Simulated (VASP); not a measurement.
Consider the following.

```
HgS
1.0
    0.00000     2.93903     2.93903
    2.93903     0.00000     2.93903
    2.93903     2.93903     0.00000
Hg S
1 1
Direct
  0.00000   0.00000   0.00000
  0.25000   0.25000   0.25000
```

Method: PBE GGA, VASP's PBE PAW potentials (set 64) (plane waves; VASP). Run with 520 eV cut-off, 11×11×11 Γ-centred mesh, first-order Methfessel-Paxton smearing of 0.10 eV, potentials Hg S.

Question: Give the stress tensor in GPa (positive for a compressed cell).

Answer: 
```
3.63  0.00  0.00
0.00  3.63  0.00
0.00  0.00  3.63
```
The pressure is its mean diagonal, 3.63 GPa.

The compound is HgS in the zinc blende structure, metacinnabar; cinnabar is the stable form. This cell is one point of a volume scan, at 0.94 of the reference volume.
